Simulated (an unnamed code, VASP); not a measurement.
# Cross-check of HfO2 between VASP and the unnamed code, part 2 of 3

One calculation is typed for both programs; each brings its own data sets. How far apart do they land? The cell is taken from a series of runs on this material, whose earlier steps may have relaxed, scaled, displaced or heated it; both programs get it as it stands.

VASP 6.6.1 and the unnamed code.

So far: The structure; the unnamed code: zone-centre phonons, PBE, pair 1.

## 3. VASP: zone-centre phonons, PBE, pair 1

Level of this step: PBE; plane waves and PAW (Hf_pv, O) (VASP).

The same cell, functional and mesh now go to VASP, with its own data sets.

Lines of VASP's logs that name or quote its potential files are left out.

INCAR reads:

```
SYSTEM = HfO2
PREC = Accurate
ENCUT = 600
EDIFF = 1E-08
NELM = 120
ISMEAR = 0
SIGMA = 0.01
LREAL = .FALSE.
ALGO = Normal
GGA = PE
NBANDS = 17
LASPH = .TRUE.
LORBIT = 11
LWAVE = .FALSE.
LCHARG = .FALSE.
ISIF = 2
IBRION = 8
GGA_COMPAT = .FALSE.
EFERMI = MIDGAP
NELMDL = -8
KPAR = 2
```

POSCAR reads:

```
HfO2
1.0
    3.2740523430      0.0000000000      0.0000000000
   -1.6370261715      2.7003928594      0.0000000000
    0.0000000000      0.0000000000     28.7000000000
Hf O
1 2
Direct
    0.3332720125      0.6665440251      0.3484320557
    0.6666973270      0.3333946541      0.3886924549
    0.6666973270      0.3333946541      0.3081716565
```

KPOINTS reads:

```
Automatic mesh
0
Gamma
12 12 1
0 0 0
```

PAW data sets: Hf_pv and O (PBE family, release 64).

Command:

```sh
mpirun -np 2 vasp_std
```

Numbers of over 12 decimals in the logs are rounded to 6 here.

What it wrote:

```text
[banner, memory and clock lines left out]
running    2 mpi-ranks, on    1 nodes
 distrk:  each k-point on    1 cores,    2 groups
 distr:  one band on    1 cores,    1 groups

 POSCAR found type information on POSCAR HfO
 POSCAR found :  2 types and       3 ions
 LDA part: xc-table for (Slater+PW92), standard interpolation
 POSCAR, INCAR and KPOINTS ok, starting setup
 FFT: planning ... GRIDC
 FFT: planning ... GRID_SOFT
 FFT: planning ... GRID
 WAVECAR not read
 entering main loop
       N       E                     dE             d eps       ncg     rms          rms(c)
DAV:   1     0.146279430982E+03    0.14628E+03   -0.10793E+04  1814   0.107E+03
DAV:   2    -0.119502287978E+02   -0.15823E+03   -0.15225E+03  2037   0.219E+02
DAV:   3    -0.334924368326E+02   -0.21542E+02   -0.21472E+02  1778   0.836E+01
DAV:   4    -0.338903248846E+02   -0.39789E+00   -0.39643E+00  2282   0.124E+01
DAV:   5    -0.338939012684E+02   -0.35764E-02   -0.35727E-02  1906   0.115E+00
DAV:   6    -0.338939804974E+02   -0.79229E-04   -0.79169E-04  2209   0.167E-01
DAV:   7    -0.338939832239E+02   -0.27265E-05   -0.27253E-05  2059   0.285E-02
DAV:   8    -0.338939833355E+02   -0.11155E-06   -0.11152E-06  2212   0.555E-03    0.443E+01
DAV:   9    -0.283275078100E+02    0.55665E+01   -0.27469E+01  1649   0.351E+01    0.427E+01
DAV:  10    -0.281034513328E+02    0.22406E+00   -0.17054E+00  1884   0.903E+00    0.327E+01
DAV:  11    -0.280619224688E+02    0.41529E-01   -0.59366E-01  1857   0.679E+00    0.120E+01
DAV:  12    -0.280246786428E+02    0.37244E-01   -0.75253E-02  1714   0.222E+00    0.103E+00
DAV:  13    -0.280248131137E+02   -0.13447E-03   -0.52417E-03  2081   0.503E-01    0.674E-01
DAV:  14    -0.280247409810E+02    0.72133E-04   -0.26071E-04  1964   0.108E-01    0.332E-01
[...]
DAV:  23    -0.280249864498E+02   -0.70847E-05   -0.32567E-07  1827   0.131E-03    0.158E-04
DAV:  24    -0.280249872490E+02   -0.79925E-06   -0.85855E-09  1775   0.271E-04    0.219E-04
DAV:  25    -0.280249887222E+02   -0.14731E-05   -0.39881E-08  1689   0.460E-04    0.441E-04
DAV:  26    -0.280249889035E+02   -0.18135E-06   -0.79670E-10  1692   0.117E-04    0.730E-05
DAV:  27    -0.280249891472E+02   -0.24363E-06   -0.28513E-09  1538   0.149E-04    0.740E-05
DAV:  28    -0.280249891736E+02   -0.26392E-07    0.31050E-10  1428   0.505E-05    0.296E-05
DAV:  29    -0.280249891878E+02   -0.14240E-07    0.39510E-10  1109   0.363E-05    0.614E-06
DAV:  30    -0.280249891952E+02   -0.74369E-08    0.44858E-10  1052   0.237E-05
   1 F= -.28024989E+02 E0= -.28024989E+02  d E =0.000000E+00
 Linear response reoptimize wavefunctions to high precision
DAV:   1    -0.280249891989E+02   -0.36257E-08    0.46412E-10  1417   0.190E-05
DAV:   2    -0.280249891989E+02   -0.27285E-10    0.46640E-10   949   0.297E-06
 Linear response DOF=           6
 Linear response progress:
  Degree of freedom:   1/  6
       N       E                     dE             d eps       ncg     rms          rms(c)
RMM:   1    -0.220523833990E+00   -0.22052E+00    0.26690E+00  2940   0.102E+01
RMM:   2    -0.215270994076E+00    0.52528E-02   -0.29681E-02  3888   0.118E+00    0.940E-01
RMM:   3    -0.214519531854E+00    0.75146E-03   -0.10218E-03  4734   0.178E-01    0.528E-01
RMM:   4    -0.213769484045E+00    0.75005E-03   -0.21483E-04  5297   0.949E-02    0.184E-01
RMM:   5    -0.213492190195E+00    0.27729E-03   -0.43469E-05  5274   0.343E-02    0.233E-02
RMM:   6    -0.213504504349E+00   -0.12314E-04   -0.72418E-06  5306   0.113E-02    0.212E-02
RMM:   7    -0.213502921415E+00    0.15829E-05   -0.89597E-06  5888   0.306E-03    0.182E-02
RMM:   8    -0.213492417209E+00    0.10504E-04   -0.26909E-06  5160   0.219E-03    0.364E-03
RMM:   9    -0.213493034151E+00   -0.61694E-06   -0.56090E-06  5409   0.712E-04    0.209E-03
RMM:  10    -0.213492857255E+00    0.17690E-06   -0.15581E-06  5897   0.278E-04    0.547E-04
RMM:  11    -0.213492768495E+00    0.88760E-07   -0.54803E-07  5480   0.117E-04    0.238E-04
RMM:  12    -0.213492869865E+00   -0.10137E-06   -0.49496E-07  5835   0.558E-05    0.140E-04
RMM:  13    -0.213492913370E+00   -0.43505E-07   -0.24947E-07  5573   0.340E-05    0.490E-05
RMM:  14    -0.213492925805E+00   -0.12436E-07   -0.14681E-07  5423   0.215E-05    0.465E-05
RMM:  15    -0.213492926125E+00   -0.31912E-09   -0.98383E-08  5033   0.168E-05    0.392E-06
 first order change of Fermi-energy   0.23479E-03
 force on displaced ion       1 direction 1 :  -9.630  -0.000   0.000
 Linear response progress:
  Degree of freedom:   2/  6
       N       E                     dE             d eps       ncg     rms          rms(c)
RMM:   1    -0.217765459720E+00   -0.21777E+00    0.27877E+00  1697   0.104E+01
RMM:   2    -0.212056872237E+00    0.57086E-02   -0.30425E-02  2252   0.119E+00    0.992E-01
RMM:   3    -0.211208542656E+00    0.84833E-03   -0.10402E-03  2704   0.182E-01    0.564E-01
RMM:   4    -0.210403535419E+00    0.80501E-03   -0.21494E-04  3011   0.986E-02    0.192E-01
RMM:   5    -0.210122022659E+00    0.28151E-03   -0.12867E-05  3043   0.358E-02    0.234E-02
RMM:   6    -0.210140756213E+00   -0.18734E-04   -0.41547E-06  2986   0.133E-02    0.218E-02
RMM:   7    -0.210141518226E+00   -0.76201E-06   -0.35649E-07  3308   0.416E-03    0.202E-02
RMM:   8    -0.210139540115E+00    0.19781E-05   -0.49709E-06  3273   0.130E-03    0.131E-02
[...]
RMM:   7    -0.299722005281E+00   -0.62631E-04    0.20776E-05  2778   0.283E-02    0.212E-02
RMM:   8    -0.299763264439E+00   -0.41259E-04   -0.30583E-05  2789   0.138E-02    0.972E-03
RMM:   9    -0.299762427828E+00    0.83661E-06   -0.84148E-06  2913   0.592E-03    0.374E-03
RMM:  10    -0.299760838156E+00    0.15897E-05    0.23237E-06  2848   0.842E-03    0.624E-03
RMM:  11    -0.299761772708E+00   -0.93455E-06   -0.72548E-06  2891   0.340E-03    0.280E-03
RMM:  12    -0.299761094291E+00    0.67842E-06   -0.17934E-05  2827   0.246E-03    0.138E-03
RMM:  13    -0.299762184665E+00   -0.10904E-05   -0.18872E-05  2872   0.104E-03    0.116E-03
RMM:  14    -0.299762543884E+00   -0.35922E-06   -0.64968E-06  2916   0.946E-04    0.448E-04
RMM:  15    -0.299762511301E+00    0.32584E-07   -0.54118E-06  2964   0.308E-04    0.342E-04
RMM:  16    -0.299761867223E+00    0.64408E-06   -0.32618E-06  2833   0.298E-04    0.773E-05
RMM:  17    -0.299761959339E+00   -0.92116E-07   -0.10214E-06  2839   0.184E-04    0.790E-05
RMM:  18    -0.299761974257E+00   -0.14918E-07   -0.54631E-07  2971   0.828E-05    0.413E-05
RMM:  19    -0.299762003852E+00   -0.29595E-07   -0.30241E-07  2873   0.114E-04    0.444E-05
RMM:  20    -0.299762001834E+00    0.20177E-08   -0.51098E-09  2851   0.441E-05    0.778E-06
 first order change of Fermi-energy   0.12285E-03
 force on displaced ion       1 direction 3 :   0.000   0.002 -24.842
 Linear response progress:
  Degree of freedom:   4/  6
       N       E                     dE             d eps       ncg     rms          rms(c)
RMM:   1    -0.360942668767E+00   -0.36094E+00    0.31089E-01  5770   0.379E+00
RMM:   2    -0.358068790948E+00    0.28739E-02   -0.78827E-03  3812   0.597E-01    0.538E-01
RMM:   3    -0.359292439970E+00   -0.12236E-02   -0.75265E-04  3849   0.177E-01    0.325E-01
RMM:   4    -0.361549632561E+00   -0.22572E-02   -0.70925E-04  3737   0.182E-01    0.297E-02
RMM:   5    -0.361197310007E+00    0.35232E-03   -0.44075E-05  4150   0.368E-02    0.201E-02
RMM:   6    -0.361093146864E+00    0.10416E-03   -0.37660E-06  4339   0.123E-02    0.104E-02
RMM:   7    -0.361101082646E+00   -0.79358E-05   -0.34900E-07  4428   0.346E-03    0.551E-03
RMM:   8    -0.361099345130E+00    0.17375E-05   -0.42694E-08  4695   0.103E-03    0.348E-03
RMM:   9    -0.361104615950E+00   -0.52708E-05   -0.22331E-07  4539   0.771E-04    0.818E-04
RMM:  10    -0.361104474209E+00    0.14174E-06   -0.18063E-07  4713   0.395E-04    0.141E-04
RMM:  11    -0.361103337489E+00    0.11367E-05   -0.29562E-07  4211   0.124E-04    0.531E-05
RMM:  12    -0.361103533028E+00   -0.19554E-06   -0.12632E-07  5012   0.481E-05    0.239E-05
RMM:  13    -0.361103583567E+00   -0.50539E-07   -0.61784E-08  4773   0.228E-05    0.103E-05
RMM:  14    -0.361103602590E+00   -0.19023E-07   -0.30883E-08  4620   0.186E-05    0.481E-06
RMM:  15    -0.361103602993E+00   -0.40287E-09   -0.35436E-09  4040   0.165E-05    0.245E-06
 first order change of Fermi-energy   0.70600E-04
 force on displaced ion       2 direction 1 :  -0.433   0.048  -0.002
 Linear response progress:
  Degree of freedom:   5/  6
       N       E                     dE             d eps       ncg     rms          rms(c)
RMM:   1    -0.361819309931E+00   -0.36182E+00    0.29551E-01  3311   0.381E+00
RMM:   2    -0.357571916270E+00    0.42474E-02   -0.88863E-03  2221   0.628E-01    0.567E-01
RMM:   3    -0.358837834820E+00   -0.12659E-02   -0.78469E-04  2259   0.178E-01    0.344E-01
RMM:   4    -0.361139446723E+00   -0.23016E-02   -0.68327E-04  2146   0.180E-01    0.296E-02
RMM:   5    -0.360810304522E+00    0.32914E-03   -0.45484E-05  2439   0.368E-02    0.217E-02
RMM:   6    -0.360709557976E+00    0.10075E-03   -0.50637E-06  2538   0.135E-02    0.119E-02
RMM:   7    -0.360695327425E+00    0.14231E-04   -0.39273E-07  2656   0.358E-03    0.101E-02
RMM:   8    -0.360702627304E+00   -0.72999E-05   -0.11321E-07  2512   0.209E-03    0.373E-03
RMM:   9    -0.360703006386E+00   -0.37908E-06   -0.12488E-08  2552   0.125E-03    0.405E-04
RMM:  10    -0.360705143758E+00   -0.21374E-05   -0.24908E-09  2772   0.290E-04    0.216E-04
RMM:  11    -0.360705981969E+00   -0.83821E-06   -0.25139E-09  2662   0.128E-04    0.766E-05
RMM:  12    -0.360705977597E+00    0.43728E-08   -0.73552E-09  2708   0.644E-05    0.661E-05
 first order change of Fermi-energy   0.23485E+00
 force on displaced ion       2 direction 2 :   0.000  -0.927  -0.893
 Linear response progress:
  Degree of freedom:   6/  6
       N       E                     dE             d eps       ncg     rms          rms(c)
RMM:   1    -0.405632164401E+00   -0.40563E+00    0.26467E-01  3093   0.369E+00
RMM:   2    -0.398185650598E+00    0.74465E-02   -0.85092E-03  2154   0.604E-01    0.543E-01
RMM:   3    -0.398723812778E+00   -0.53816E-03   -0.13871E-03  2303   0.216E-01    0.400E-01
RMM:   4    -0.400153240411E+00   -0.14294E-02   -0.17451E-03  2425   0.232E-01    0.939E-02
RMM:   5    -0.399992742975E+00    0.16050E-03   -0.27044E-04  2295   0.938E-02    0.350E-02
RMM:   6    -0.399800511074E+00    0.19223E-03   -0.21407E-05  2533   0.261E-02    0.212E-02
RMM:   7    -0.399665270871E+00    0.13524E-03   -0.48625E-06  2536   0.139E-02    0.897E-03
RMM:   8    -0.399641246298E+00    0.24025E-04   -0.11005E-06  2549   0.389E-03    0.399E-03
RMM:   9    -0.399609442127E+00    0.31804E-04   -0.10720E-06  2542   0.309E-03    0.136E-03
RMM:  10    -0.399584730264E+00    0.24712E-04   -0.28297E-06  2665   0.465E-03    0.248E-03
RMM:  11    -0.399572310156E+00    0.12420E-04   -0.68728E-07  2639   0.188E-03    0.666E-04
RMM:  12    -0.399565605173E+00    0.67050E-05   -0.51608E-07  2716   0.121E-03    0.171E-04
RMM:  13    -0.399563675833E+00    0.19293E-05   -0.49870E-07  2792   0.957E-04    0.404E-04
RMM:  14    -0.399562656601E+00    0.10192E-05   -0.91186E-07  2769   0.416E-04    0.571E-05
RMM:  15    -0.399561986750E+00    0.66985E-06   -0.60147E-07  2778   0.222E-04    0.720E-05
RMM:  16    -0.399561484927E+00    0.50182E-06   -0.37461E-07  2789   0.161E-04    0.739E-05
RMM:  17    -0.399561310224E+00    0.17470E-06   -0.23313E-07  2753   0.102E-04    0.972E-06
RMM:  18    -0.399561244926E+00    0.65298E-07   -0.11324E-07  2759   0.930E-05    0.188E-05
RMM:  19    -0.399561205659E+00    0.39267E-07   -0.80055E-08  2622   0.636E-05    0.255E-06
RMM:  20    -0.399561198269E+00    0.73895E-08   -0.29677E-08  2541   0.288E-05    0.125E-06
 first order change of Fermi-energy  -0.24202E+01
 force on displaced ion       2 direction 3 :   0.000  -0.854 -19.649
 Linear response finished
```

From OUTCAR (step 3):

```text
ion  position               nearest neighbor table
   1  0.333  0.667  0.348-   2 2.14   3 2.14   2 2.20   3 2.20   2 2.20   3 2.20
   2  0.667  0.333  0.389-   1 2.14   1 2.20   1 2.20
   3  0.667  0.333  0.308-   1 2.14   1 2.20   1 2.20

  LATTYP: Found a base centered orthorhombic cell.
 ALAT       =     3.2740523430
 B/A-ratio  =     1.6495721977
 C/A-ratio  =     8.7658952861

 Subroutine GETGRP returns: Found  4 space group operations
 (whereof  2 operations were pure point group operations)

The static configuration has the point symmetry C_1h.
 The point group associated with its full space group is C_2v.

 Found     43 irreducible k-points:

   k-points           NKPTS =     43   k-points in BZ     NKDIM =     43   number of bands    NBANDS=     17

   dimension x,y,z NGX =    28 NGY =   28 NGZ =  240
   dimension x,y,z NGXF=    56 NGYF=   56 NGZF=  480

   ENCUT  =  600.0 eV  44.10 Ry    6.64 a.u.   6.54  6.31 57.32*2*pi/ulx,y,z

   NELECT =      22.0000    total number of electrons

 k-points in reciprocal lattice and weights: Automatic mesh
   0.00000000  0.00000000  0.00000000       0.007
   0.08333333  0.00000000  0.00000000       0.028
   0.16666667  0.00000000  0.00000000       0.028
   0.25000000  0.00000000  0.00000000       0.028
   0.33333333  0.00000000  0.00000000       0.028
   0.41666667  0.00000000  0.00000000       0.028
   0.50000000  0.00000000  0.00000000       0.014
   0.00000000  0.08333333  0.00000000       0.014
   0.08333333  0.08333333  0.00000000       0.028
[...]
0.16666667  0.41666667  0.00000000       0.014
   0.00000000  0.50000000  0.00000000       0.007

 average (electrostatic) potential at core
       1 -48.3578       2 -80.2129       3 -80.2129

  Total       -4.5466224     -2.5461650     -0.4149207      0.0000000      0.0000000      0.0000000
  in kB      -28.7081368    -16.0769132     -2.6198789      0.0000000      0.0000000      0.0000000
  external PRESSURE =     -15.8016430 kB  Pullay stress =       0.0000000 kB

  energy-cutoff  :      600.00
  volume of cell :      253.74
      direct lattice vectors                 reciprocal lattice vectors
     3.274052343  0.000000000  0.000000000     0.305431892  0.185158244  0.000000000
    -1.637026172  2.700392859  0.000000000     0.000000000  0.370316488  0.000000000
     0.000000000  0.000000000 28.700000000     0.000000000  0.000000000  0.034843206

 POSITION                                       TOTAL-FORCE (eV/Angst)
 -----------------------------------------------------------------------------------
     -0.00000      1.79993     10.00000         0.000000      0.021867     -0.000000
      1.63703      0.90030     11.15547        -0.000000     -0.010934     -0.143949
      1.63703      0.90030      8.84453        -0.000000     -0.010934      0.143949
 -----------------------------------------------------------------------------------
    total drift:                               -0.000000     -0.000368     -0.000094

 Eigenvectors and eigenvalues of the dynamical matrix
 ----------------------------------------------------

   1 f  =   20.277181 THz   127.405287 2PiTHz  676.373960 cm-1    83.859645 meV
             X         Y         Z           dx          dy          dz
     -0.000000  1.799931 10.000000     0.000000    0.016321    0.000000
      1.637026  0.900297 11.155473    -0.000000   -0.027297   -0.706485
      1.637026  0.900297  8.844527    -0.000000   -0.027297    0.706485

   2 f  =   14.986246 THz    94.161359 2PiTHz  499.887352 cm-1    61.978105 meV
             X         Y         Z           dx          dy          dz
     -0.000000  1.799931 10.000000     0.000000    0.000000    0.389338
      1.637026  0.900297 11.155473    -0.000000   -0.040088   -0.650078
      1.637026  0.900297  8.844527    -0.000000    0.040088   -0.650078

   3 f  =    9.830158 THz    61.764706 2PiTHz  327.898786 cm-1    40.654250 meV
             X         Y         Z           dx          dy          dz
     -0.000000  1.799931 10.000000     0.000000   -0.389299    0.000000
      1.637026  0.900297 11.155473    -0.000000    0.650650   -0.029636
      1.637026  0.900297  8.844527    -0.000000    0.650650    0.029636

   4 f  =    9.307810 THz    58.482695 2PiTHz  310.475123 cm-1    38.493992 meV
             X         Y         Z           dx          dy          dz
     -0.000000  1.799931 10.000000    -0.390132    0.000000   -0.000000
      1.637026  0.900297 11.155473     0.651075    0.000000   -0.000000
      1.637026  0.900297  8.844527     0.651075    0.000000   -0.000000

   5 f  =    0.003838 THz     0.024114 2PiTHz    0.128018 cm-1     0.015872 meV
             X         Y         Z           dx          dy          dz
     -0.000000  1.799931 10.000000    -0.000000    0.000000    0.920818
      1.637026  0.900297 11.155473    -0.000000   -0.000374    0.275766
      1.637026  0.900297  8.844527    -0.000000    0.000374    0.275766

   6 f/i=    0.002291 THz     0.014392 2PiTHz    0.076403 cm-1     0.009473 meV
             X         Y         Z           dx          dy          dz
     -0.000000  1.799931 10.000000     0.920759   -0.000000    0.000000
      1.637026  0.900297 11.155473     0.275865   -0.000000    0.000000
      1.637026  0.900297  8.844527     0.275865   -0.000000    0.000000

   7 f/i=    0.002851 THz     0.017915 2PiTHz    0.095108 cm-1     0.011792 meV
             X         Y         Z           dx          dy          dz
     -0.000000  1.799931 10.000000     0.000000    0.920967   -0.000000
      1.637026  0.900297 11.155473     0.000000    0.275518   -0.000007
      1.637026  0.900297  8.844527     0.000000    0.275518    0.000007

   8 f/i=    7.415990 THz    46.596039 2PiTHz  247.370795 cm-1    30.670056 meV
             X         Y         Z           dx          dy          dz
     -0.000000  1.799931 10.000000     0.000000   -0.000000    0.022596
      1.637026  0.900297 11.155473     0.000000    0.705969   -0.036768
      1.637026  0.900297  8.844527    -0.000000   -0.705969   -0.036768

   9 f/i=    7.760459 THz    48.760402 2PiTHz  258.861051 cm-1    32.094665 meV
             X         Y         Z           dx          dy          dz
     -0.000000  1.799931 10.000000    -0.000000    0.000000    0.000000
      1.637026  0.900297 11.155473     0.707107   -0.000000   -0.000000
      1.637026  0.900297  8.844527    -0.707107    0.000000    0.000000

 ELASTIC MODULI CONTR FROM IONIC RELAXATION (kBar)
 Direction    XX          YY          ZZ          XY          YZ          ZX
 --------------------------------------------------------------------------------
 XX         -14.4818    -14.7691    -61.2296      0.0000      0.0000      0.0000
 YY         -14.7691    -15.3562    -70.0971      0.0000      0.0000      0.0000
 ZZ         -61.2296    -70.0971   -458.0227      0.0000      0.0000     -0.0000
 XY           0.0000      0.0000      0.0000     -5.1612      0.0000      0.0000
 YZ           0.0000      0.0000      0.0000      0.0000     -1.0000     -0.0000
 ZX           0.0000      0.0000     -0.0000      0.0000     -0.0000      0.0000
 --------------------------------------------------------------------------------
```

## 4. Differences

Known differences besides the potentials themselves: fixed occupations in the unnamed code, narrow Gaussian smearing in VASP; the unnamed code cuts the interaction across the vacuum, VASP repeats the sheet without a dipole correction; the data sets hold 38 valence electrons in the unnamed code (on its PAW soft_1 files) and 22 in VASP; the cutoff is 420 eV in the unnamed code and 600 eV in VASP. Total energies have different zeros and are not compared.

Compared:

```
                                              quantity  unnamed   VASP  difference
optical mode 1 (imaginary, printed as negative) (cm⁻¹)  -251.4  -258.9        +7.5
optical mode 2 (imaginary, printed as negative) (cm⁻¹)  -240.8  -247.4        +6.6
                                 optical mode 3 (cm⁻¹)   317.6   310.5     +2.29 %
                                 optical mode 4 (cm⁻¹)   333.7   327.9     +1.78 %
                                 optical mode 5 (cm⁻¹)   508.3   499.9     +1.68 %
                                 optical mode 6 (cm⁻¹)   678.5   676.4     +0.31 %
```

Modes are paired by rising frequency, not by their patterns, so a pair may set unlike modes beside each other; they are those without the splitting of longitudinal modes. Where the cell holds vacuum, a pressure given here is an average over it and none of the material.

(Part 2 of 3 ends here.)

[Lines on the potential files, build, host, timing and source positions are cut from VASP's logs without a mark.]

[Logs are printed without paths, hosts, clocks, repeated set-up lines and the standing remarks that a program may print on its own settings, such as how far it seeks lower states.]

[Hosts, paths, dates, database ids (printed as entryN), source tags and the programs' standing remarks are cut or masked in the printed files.]

[VASP runs that did not converge can be left out without a line of their own.]
